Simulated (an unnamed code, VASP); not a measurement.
**TiS2: VASP beside the unnamed code**

Wanted: the spread between two codes on one cell, functional and k mesh. The cell is generated by rule, not measured, and may not be a known phase. The cell is taken from a series of runs on this material, whose earlier steps may have relaxed, scaled, displaced or heated it; both programs get it as it stands.

Method: plane waves, with VASP 6.6.1 beside it; PBE, in the unnamed code.

The structure was built from a prototype and need not be the compound's stable phase.

### 1. Set-up

The structure is cubic, space group Fm-3m (No. 225). The conventional cell has a = 5.995 Å, b = 5.995 Å, c = 5.995 Å, α = 90.00°, β = 90.00°, γ = 90.00°. Nearest to Ti lie 8 S at 2.60 Å. S has 4 Ti at 2.60 Å nearest. Farther neighbours and most contacts between anions are not listed.

### 2. VASP: relaxation of cell and atoms, PBE

The relaxed volume is the usual yardstick between codes: in a stiff, nearly cubic crystal its relative difference is about their pressure difference at one cell divided by the bulk modulus.

Lines of VASP's logs that name or quote its potential files are left out.

Input file INCAR:

```
SYSTEM = TiS2
PREC = Accurate
ENCUT = 500
EDIFF = 1E-07
NELM = 120
ISMEAR = 0
SIGMA = 0.1
LREAL = .FALSE.
ALGO = Normal
GGA = PE
NBANDS = 18
LASPH = .TRUE.
LORBIT = 11
LWAVE = .FALSE.
LCHARG = .FALSE.
ISIF = 3
IBRION = 2
NSW = 80
EDIFFG = -0.005
GGA_COMPAT = .FALSE.
NELMIN = 4
KPAR = 2
```

Input file POSCAR:

```
TiS2
1.0
    0.0000000000      2.9974350000      2.9974350000
    2.9974350000      0.0000000000      2.9974350000
    2.9974350000      2.9974350000      0.0000000000
Ti S
1 2
Direct
    0.0000000000      0.0000000000      0.0000000000
    0.2500000000      0.2500000000      0.2500000000
    0.7500000000      0.7500000000      0.7500000000
```

Input file KPOINTS:

```
Automatic mesh
0
Gamma
10 10 10
0 0 0
```

PAW data sets: Ti_sv and S (PBE family, release 64).

Run with:

```sh
mpirun -np 2 vasp_std
```

Numbers of over 12 decimals in the logs are rounded to 6 here.

The log of the run:

```text
[banner, memory and clock lines left out]
running    2 mpi-ranks, on    1 nodes
 distrk:  each k-point on    1 cores,    2 groups
 distr:  one band on    1 cores,    1 groups

 POSCAR found type information on POSCAR TiS
 POSCAR found :  2 types and       3 ions
 LDA part: xc-table for (Slater+PW92), standard interpolation
 POSCAR, INCAR and KPOINTS ok, starting setup
 FFT: planning ... GRIDC
 FFT: planning ... GRID_SOFT
 FFT: planning ... GRID
 WAVECAR not read
 entering main loop
       N       E                     dE             d eps       ncg     rms          rms(c)
DAV:   1     0.204759770071E+03    0.20476E+03   -0.11498E+04  1692   0.132E+03
DAV:   2     0.906584277163E-02   -0.20475E+03   -0.19913E+03  1764   0.343E+02
DAV:   3    -0.224192880974E+02   -0.22428E+02   -0.21467E+02  2536   0.103E+02
DAV:   4    -0.232071759726E+02   -0.78789E+00   -0.78627E+00  2136   0.185E+01
DAV:   5    -0.232341383810E+02   -0.26962E-01   -0.26956E-01  2594   0.333E+00    0.148E+01
DAV:   6    -0.210149463790E+02    0.22192E+01   -0.51440E+01  2174   0.471E+01    0.157E+01
DAV:   7    -0.192668926946E+02    0.17481E+01   -0.35730E+01  2158   0.403E+01    0.766E+00
DAV:   8    -0.186757993213E+02    0.59109E+00   -0.44563E+00  1898   0.142E+01    0.316E+00
DAV:   9    -0.187175792147E+02   -0.41780E-01   -0.15205E-01  2352   0.260E+00    0.240E+00
DAV:  10    -0.186487149335E+02    0.68864E-01   -0.30781E-01  2086   0.377E+00    0.456E-01
DAV:  11    -0.186529028996E+02   -0.41880E-02   -0.14116E-02  1878   0.919E-01    0.489E-01
DAV:  12    -0.186495607972E+02    0.33421E-02   -0.17532E-02  2034   0.908E-01    0.792E-02
DAV:  13    -0.186496156491E+02   -0.54852E-04   -0.86030E-04  1906   0.231E-01    0.725E-02
DAV:  14    -0.186495936553E+02    0.21994E-04   -0.51873E-04  1968   0.161E-01    0.353E-02
DAV:  15    -0.186495796380E+02    0.14017E-04   -0.39421E-05  1930   0.533E-02    0.129E-02
DAV:  16    -0.186495782440E+02    0.13940E-05   -0.26313E-06  2190   0.125E-02    0.552E-03
DAV:  17    -0.186495779050E+02    0.33904E-06   -0.28318E-06  2152   0.105E-02    0.155E-03
DAV:  18    -0.186495778975E+02    0.74847E-08   -0.66718E-08  1062   0.239E-03
   1 F= -.18649578E+02 E0= -.18639877E+02  d E =-.186496E+02
 curvature:   0.00 expect dE= 0.000E+00 dE for cont linesearch  0.000E+00
 trial: gam= 0.00000 g(F)=  0.117E-46 g(S)=  0.106E-03 ort = 0.000E+00 (trialstep = 0.100E+01)
 search vector abs. value=  0.106E-03
 bond charge predicted
       N       E                     dE             d eps       ncg     rms          rms(c)
DAV:   1    -0.186507902945E+02   -0.12124E-02   -0.24087E-02  1836   0.172E+00    0.321E-01
DAV:   2    -0.186518573609E+02   -0.10671E-02   -0.23027E-02  1828   0.121E+00    0.354E-01
DAV:   3    -0.186496502304E+02    0.22071E-02   -0.10310E-02  2056   0.684E-01    0.726E-02
DAV:   4    -0.186495768698E+02    0.73361E-04   -0.58528E-04  1880   0.197E-01    0.237E-02
DAV:   5    -0.186495862434E+02   -0.93735E-05   -0.30571E-05  2120   0.417E-02    0.190E-02
DAV:   6    -0.186495923894E+02   -0.61461E-05   -0.42899E-06  2550   0.105E-02    0.124E-02
DAV:   7    -0.186495984543E+02   -0.60649E-05   -0.51238E-06  2492   0.116E-02    0.484E-03
DAV:   8    -0.186495991005E+02   -0.64625E-06   -0.25138E-06  2232   0.739E-03    0.301E-03
DAV:   9    -0.186495992492E+02   -0.14865E-06   -0.13903E-07  1504   0.284E-03    0.998E-04
DAV:  10    -0.186495992651E+02   -0.15899E-07   -0.69752E-09   992   0.750E-04
   2 F= -.18649599E+02 E0= -.18639922E+02  d E =-.213676E-04
 trial-energy change:   -0.000021  1 .order   -0.000020   -0.000106    0.000067
 step:   0.6272(harm=  0.6122)  dis= 0.00000  next Energy=   -18.649612 (dE=-0.338E-04)
 bond charge predicted
       N       E                     dE             d eps       ncg     rms          rms(c)
DAV:   1    -0.186497789256E+02   -0.17968E-03   -0.33518E-03  1842   0.642E-01    0.120E-01
DAV:   2    -0.186499330601E+02   -0.15413E-03   -0.31898E-03  1834   0.456E-01    0.134E-01
DAV:   3    -0.186496224282E+02    0.31063E-03   -0.14523E-03  2054   0.255E-01    0.273E-02
DAV:   4    -0.186496121870E+02    0.10241E-04   -0.80230E-05  1884   0.735E-02    0.856E-03
DAV:   5    -0.186496122473E+02   -0.60320E-07   -0.41809E-06  2108   0.155E-02    0.697E-03
DAV:   6    -0.186496122344E+02    0.12868E-07   -0.58617E-07  2276   0.379E-03
   3 F= -.18649612E+02 E0= -.18639931E+02  d E =-.343369E-04
 curvature:  -0.31 expect dE=-0.966E-06 dE for cont linesearch -0.966E-06
 trial: gam= 0.00000 g(F)=  0.464E-46 g(S)=  0.316E-05 ort =-0.183E-04 (trialstep = 0.925E+00)
 search vector abs. value=  0.316E-05
 reached required accuracy - stopping structural energy minimisation
```

OUTCAR, selected parts (step 2):

```text
ion  position               nearest neighbor table
   1  0.000  0.000  0.000-   3 2.60   3 2.60   3 2.60   2 2.60   3 2.60   2 2.60   2 2.60   2 2.60

  LATTYP: Found a face centered cubic cell.
 ALAT       =     5.9948700000

 Subroutine GETGRP returns: Found 48 space group operations
 (whereof 48 operations were pure point group operations)

The static configuration has the point symmetry O_h .

 Found     47 irreducible k-points:

   k-points           NKPTS =     47   k-points in BZ     NKDIM =     47   number of bands    NBANDS=     18

   dimension x,y,z NGX =    32 NGY =   32 NGZ =   32
   dimension x,y,z NGXF=    64 NGYF=   64 NGZF=   64

   ENCUT  =  500.0 eV  36.75 Ry    6.06 a.u.   7.73  7.73  7.73*2*pi/ulx,y,z

   NELECT =      24.0000    total number of electrons

 k-points in reciprocal lattice and weights: Automatic mesh
   0.00000000  0.00000000  0.00000000       0.001
   0.10000000  0.00000000  0.00000000       0.008
   0.20000000  0.00000000  0.00000000       0.008
   0.30000000  0.00000000  0.00000000       0.008
   0.40000000  0.00000000  0.00000000       0.008
   0.50000000  0.00000000  0.00000000       0.004
   0.10000000  0.10000000  0.00000000       0.006
   0.20000000  0.10000000  0.00000000       0.024
   0.30000000  0.10000000  0.00000000       0.024
[...]
-0.30000000  0.40000000  0.20000000       0.024
  -0.30000000  0.50000000  0.20000000       0.012

 average (electrostatic) potential at core
       1 -75.1400       2 -84.7488       3 -84.7488

 E-fermi :   7.1200

 k-point     1 :       0.0000    0.0000    0.0000
  band No.  band energies     occupation
    ...
     10       6.4438      2.00000
     11       6.4438      2.00000
     12       6.4438      2.00000
     13       6.8581      1.99979
     14       6.8582      1.99979
     15       9.9208      0.00000
     16       9.9208      0.00000
     17       9.9208      0.00000
     18      11.7311      0.00000

 k-point     2 :       0.1000    0.0000    0.0000
  band No.  band energies     occupation
    ...
      8       2.0018      2.00000
      9       2.1614      2.00000
     10       5.9375      2.00000
     11       5.9375      2.00000
     12       6.1116      2.00000
     13       7.2527      0.06053
     14       7.2527      0.06052
     15       9.4706      0.00000
     16       9.7873      0.00000
     17       9.7873      0.00000
    ...

 k-point     3 :       0.2000    0.0000    0.0000
  band No.  band energies     occupation
    ...
      8       2.1713      2.00000
      9       2.6959      2.00000
     10       5.2905      2.00000
     11       5.2905      2.00000
     12       5.3575      2.00000
     13       7.5088      0.00000
     14       7.5088      0.00000
     15       8.8040      0.00000
     16       9.6466      0.00000
     17       9.6466      0.00000
    ...

  Total        0.0080958      0.0080958      0.0080958      0.0000000      0.0000000     -0.0000000
  in kB        0.2411611      0.2411611      0.2411611      0.0000000      0.0000000     -0.0000000
  external PRESSURE =       0.2411611 kB  Pullay stress =       0.0000000 kB

  energy-cutoff  :      500.00
  volume of cell :       53.79
      direct lattice vectors                 reciprocal lattice vectors
    -0.000000000  2.996015010  2.996015010    -0.166888349  0.166888349  0.166888349
     2.996015010  0.000000000  2.996015010     0.166888349 -0.166888349  0.166888349
     2.996015010  2.996015010  0.000000000     0.166888349  0.166888349 -0.166888349

 POSITION                                       TOTAL-FORCE (eV/Angst)
 -----------------------------------------------------------------------------------
     -0.00000      0.00000      0.00000         0.000000     -0.000000     -0.000000
      1.49801      1.49801      1.49801        -0.000000     -0.000000     -0.000000
      4.49402      4.49402      4.49402         0.000000      0.000000      0.000000
 -----------------------------------------------------------------------------------
    total drift:                                0.000000     -0.000000      0.000000

  FREE ENERGIE OF THE ION-ELECTRON SYSTEM (eV)
  ---------------------------------------------------
  free  energy   TOTEN  =       -18.6496122344 eV

  energy  without entropy=      -18.6302503131  energy(sigma->0) =      -18.63993127

 reached required accuracy - stopping structural energy minimisation

 total charge
# of ion       s       p       d       tot
------------------------------------------
    1        2.156   6.118   1.780  10.055
    2        1.365   2.346   0.000   3.711
    3        1.365   2.346   0.000   3.711
--------------------------------------------------
tot          4.886  10.810   1.780  17.476

[... 3 further parts left out ...]
```

CONTCAR:

```
TiS2
   1.00000000000000
    -0.0000000000000000    2.9960150101307916    2.9960150101307916
     2.9960150101307916    0.0000000000000000    2.9960150101307916
     2.9960150101307916    2.9960150101307916    0.0000000000000000
  Ti              S
     1     2
Direct
     0.0000000000000000    0.0000000000000000    0.0000000000000000
     0.2500000000000000    0.2500000000000000    0.2500000000000000
     0.7500000000000000    0.7500000000000000    0.7500000000000000
```

This run has no spin polarisation, so a moment on Ti, if there is one, isn't seen. The run keeps the 48 symmetry operations of its start, so it cannot find a distortion of lower symmetry.

### 3. The unnamed code: relaxation of cell and atoms, PBE

The unnamed code runs on its default PAW (the set named soft_2) files.

The same cell, functional, mesh and smearing now go to the unnamed code, which takes its cutoff from its data sets.

Input file input.yaml:

```yaml
crystal:
  lattice:
    - [0.0, 2.9974346574, 2.9974346574]
    - [2.9974346574, 0.0, 2.9974346574]
    - [2.9974346574, 2.9974346574, 0.0]
  atoms:
    - { symbol: Ti, position: [0.0, 0.0, 0.0] }
    - { symbol: S, position: [0.25, 0.25, 0.25] }
    - { symbol: S, position: [0.75, 0.75, 0.75] }
kpoints:
  mp_grid: { grid: [10, 10, 10] }
hamiltonian:
  xc: pbe
scf:
  occupations: { method: gaussian, width: 0.1 }
output:
  forces: true
  stress: true
  eigenvalues: true
relax:
  adjacent_minimum: "off"
  f_tol: 0.005
  max_steps: 80
  cell: { stress_tol: 0.05 }
```

Run with:

```sh
dft run input.yaml --threads 4 --pin off --max-ram 7168MiB --backend cpu --events-out ev --progress --plain --runs-dir out
```

The log of the run:

```text
Engine: dft, aarch64-unknown-linux-gnu
Pseudopotentials: kind: paw
Pseudopotential: Ti, paw, valence charge 12, recommended cutoff 420 eV (normal), Ti.paw
Pseudopotential: S, paw, valence charge 6, recommended cutoff 420 eV (normal), S.paw
Functional definition: PBE
  parameter kappa = 0.804
  parameter beta = 0.066725
  exchange = pbe_x(kappa = kappa, mu = beta*pi^2/3)
  correlation = pbe_c(beta = beta)
Crystal: 3 atoms, lattice volume = 53.862 Å³
Basis set: ecut = 420 eV, 1067 PW (Γ), exchange–correlation on 60×60×60 points (8 copies of the dense FFT grid, shifted against one another)
Bands: 16, of which v1, the nominal top of the filled ones, is band 12 counted from 1 (11 counted from 0)
Symmetry: 48 space group operations
Space group: Fm-3m (ITA 225), of the structure as read, at distance tolerance 3.8e-5 Å
k-points: 47 of 1000
Non-local potential: Ti, projectors of the file, l = 0: 3, l = 1: 2, l = 2: 3, l = 3: 1
Non-local potential: S, projectors of the file, l = 0: 2, l = 1: 2, l = 2: 2
PAW form: soft (Blöchl's): semilocal exchange-correlation on the pseudo side does not see the compensation charge
PAW one-centre angular grid: Ti, 590 points (default); XC on 64 Gauss nodes
PAW one-centre angular grid: S, 110 points (default); XC on 64 Gauss nodes
Initial density: superposition of atomic densities (neutral atoms: chi_scale 0, normalization atom), corrected by the library's trained network
Initial wavefunctions: pseudopotential atomic-orbital guess
Functional: x = pbe(κ = 0.804, μ = 0.219515), c = pbe(β = 0.066725)
SCF iter   1: F=—  HF=-4306.391376 eV  |F-HF|=—  |Δ(HF+E_count)|=         —  Δρ=4.95e-3  dr2=7.41e-3  ethr=1.77e-3  ⟨swp⟩=5.0  Hψ=3915  notcnv=0
preconditioner: auto → LDOS  [metal: Δε(μ)=0.012 eV  Ē_g=6.933 eV  σ=0.100 eV  W_gap=0.07  n_scr=14 (ndim 8)  ℏωp=20.2 eV  f_vac=0.022  D(μ)=3.94/eV (n_scr^D=58)  β→1.0]
SCF iter   2: F=—  HF=-4306.392667 eV  |F-HF|=—  |Δ(HF+E_count)|=   1.29e-3  Δρ=1.23e-3  dr2=1.22e-3  ethr=3.09e-5  ⟨swp⟩=2.3  Hψ=1659  notcnv=0
SCF iter   3: F=—  HF=-4306.392729 eV  |F-HF|=—  |Δ(HF+E_count)|=   6.19e-5  Δρ=4.83e-4  dr2=9.21e-5  ethr=5.08e-6  ⟨swp⟩=2.6  Hψ=1248  notcnv=0
SCF iter   4: F=—  HF=-4306.392712 eV  |F-HF|=—  |Δ(HF+E_count)|=   1.65e-5  Δρ=7.72e-5  dr2=4.35e-6  ethr=3.84e-7  ⟨swp⟩=2.0  Hψ=1294  notcnv=0
SCF iter   5: F=—  HF=-4306.392714 eV  |F-HF|=—  |Δ(HF+E_count)|=   1.43e-6  Δρ=1.57e-5  dr2=2.05e-7  ethr=1.81e-8  ⟨swp⟩=2.2  Hψ=1094  notcnv=0
SCF iter   6: F=-4306.392714 eV  HF=-4306.392714 eV  |F-HF|=2.39e-8  |Δ(HF+E_count)|=   1.90e-8  Δρ=6.15e-6  dr2=2.82e-8  ethr=4.17e-10  ⟨swp⟩=5.0  Hψ=3188  notcnv=0
SCF 1 converged in 6 iterations: F = -4306.392714 eV  dr2 = 2.82e-8
  greatest PAW one-centre occupation: 0.999 electrons in one spin orbital (limit 2), on the Ti atom at site 0 (counted from 0), in its partial waves of l = 0
relax step   1: F+E_penalty+E_count = -4306.39271388 eV  Δ(F+E_penalty+E_count) = +0.000e0 eV  max|allowed force component| = 4.934e-17 eV/Å  Δτ_max = 0.0000 Å  P = -0.083 GPa  Ω = 53.862 Å³  (6 SCF iters, dr2 threshold 1.00e-7 eV, accepted)
[...]
relax step   2: F+E_penalty+E_count = -4306.39272852 eV  Δ(F+E_penalty+E_count) = -1.465e-5 eV  max|allowed force component| = 1.789e-16 eV/Å  Δτ_max = 0.0000 Å  P = +0.012 GPa  Ω = 53.810 Å³  energy of the carried Pulay correction = +3.164e-6 eV  (5 SCF iters, dr2 threshold 1.74e-8 eV, accepted)
[...]
relax step   3: F+E_penalty+E_count = -4306.39272591 eV  Δ(F+E_penalty+E_count) = +2.610e-6 eV  max|allowed force component| = 1.419e-16 eV/Å  Δτ_max = 0.0000 Å  P = +0.012 GPa  Ω = 53.810 Å³  stress off target by 1.21e-2 GPa  SCF on the basis re-selected at this cell (its energy is not comparable with the rows above)  (3 SCF iters)
basis re-selected at this cell: Δ(F+E_penalty+E_count) = +2.610e-6 eV, ΔP = +0.000 GPa vs the last step (what re-selecting the basis moved, of the pressure what is left beyond the Pulay correction that the steps carried, after the strain that the cell walked since its last selection, with what the two solves' SCF thresholds leave and, on support functions, any second-order correction that the steps lacked; it is no m [...]
SCF converged after 3 iterations
Free energy (F): -4306.392726 eV
Harris-Foulkes:  -4306.392726 eV  (|F-HF|=1.64e-11)
Internal energy: -4306.373455 eV  (E = F + TS)
E sigma→0 (E₀):  -4306.383091 eV
Entropy (-TS):   -0.019271 eV (-6.424 meV/atom)
Fermi energy:    9.640652 eV
--- Per-component energies (eV) ---
  E_band       = -184.202328
  E_kinetic    = 484.933489
  E_local      = -1252.959094  (includes V_loc(G=0)·N_el)
  E_nonlocal   = 64.615634
  E_hartree    = 497.935510
  E_xc         = -292.272044
  E_vxc        = -297.629544  (∫ρ·V_xc dr)
  E_paw        = -2247.136846  (= ΣΔE_a)
  E_vpaw       = -179.033897  (= ΣTr[D̂ρ^β])
  E_aug_tail   = 0.000116  (compensation charges beyond the density's cutoff)
  E_ewald      = -1561.490220
  E_smearing   = -0.019271  (= −TS)
  E_closure    = 0.000000  (closes the sum)
  Σ components = -4306.392726   (vs F -4306.392726, Δ=0.00e0)
--- Forces (eV/Å), atoms counted from 1 ---
  atom   1  Ti    -0.00000000     0.00000000     0.00000000
  atom   2  S      0.00000000    -0.00000000    -0.00000000
  atom   3  S     -0.00000000     0.00000000     0.00000000
  max |Σ_I F_I| component: 2.78e-17 eV/Å
--- Stress (GPa, compression-positive) ---
        0.012134      -0.000000      -0.000000
       -0.000000       0.012134      -0.000000
       -0.000000      -0.000000       0.012134
  P = ⅓ Tr σ = 0.0121 GPa (0.121 kbar)
--- Band table (eV; the first three rows and the last of 47) ---
  k-point 0: bands = [... 8 lower, 4.4620, 8.9636, 8.9636, 8.9636, 9.3786, 9.3786, 12.4458, 12.4458]
  k-point 1: bands = [... 8 lower, 4.6810, 8.4576, 8.4576, 8.6308, 9.7731, 9.7731, 11.9921, 12.3111]
  k-point 2: bands = [... 8 lower, 5.2156, 7.8109, 7.8109, 7.8757, 10.0295, 10.0295, 11.3248, 12.1698]
  k-point 46: bands = [... 8 lower, 5.7231, 6.7405, 7.9153, 9.9006, 10.1467, 10.1574, 10.9743, 11.2651]
--- Relaxed structure (2 steps of the walk, 2 accepted, 1 SCFs on fresh bases) ---
  F+E_penalty+E_count = -4306.39272591 eV   max|allowed force component| = 1.419e-16 eV/Å   (the final SCF, on the basis selected at the relaxed cell)
  cell:  # Å, volume = 53.8103 Å³
    - [0, 2.996483, 2.996483]
    - [2.996483, 0, 2.996483]
    - [2.996483, 2.996483, 0]
  atoms:
    - { symbol: Ti, position: [0, 0, 0] }
    - { symbol: S, position: [0.250000, 0.250000, 0.250000] }
    - { symbol: S, position: [0.75, 0.75, 0.75] }
```

Elapsed: 2.1 s, on 4 threads of Arm Neoverse V1, shared host; peak memory 0.38 GiB.

### 4. Comparison

Known differences besides the potentials themselves: the cutoff is 420 eV in the unnamed code and 500 eV in VASP; the unnamed code adds a Pulay correction to the stress that steers its cell, VASP none. Total energies have different zeros and are not compared.

Compared:

```tsv
quantity	unnamed code	VASP	difference
volume (Å³)	53.81	53.79	+0.05 %
edge a after relaxation, in the typed setting (Å)	4.238	4.237	+0.02 %
```

### 5. Results

```yaml
difference_in_volume_relaxation_of_cell_and_atoms_pbe: 0.047 %
```

In words: The difference in volume is 0.047 % (relaxation of cell and atoms, PBE), within the 1.2 % picked in this series as the mark of a large difference, as far as the stopping tolerances let one tell. 4 further pairs of this series are not shown here. How closely two codes agree says nothing of how well the functional describes the real material.

[Lines on the potential files, build, host, timing and source positions are cut from VASP's logs without a mark.]

[Logs are printed without paths, hosts, clocks, repeated set-up lines and the standing remarks that a program may print on its own settings, such as how far it seeks lower states.]

[Hosts, paths, dates, database ids (printed as entryN), source tags and the programs' standing remarks are cut or masked in the printed files.]

[VASP runs that did not converge can be left out without a line of their own.]
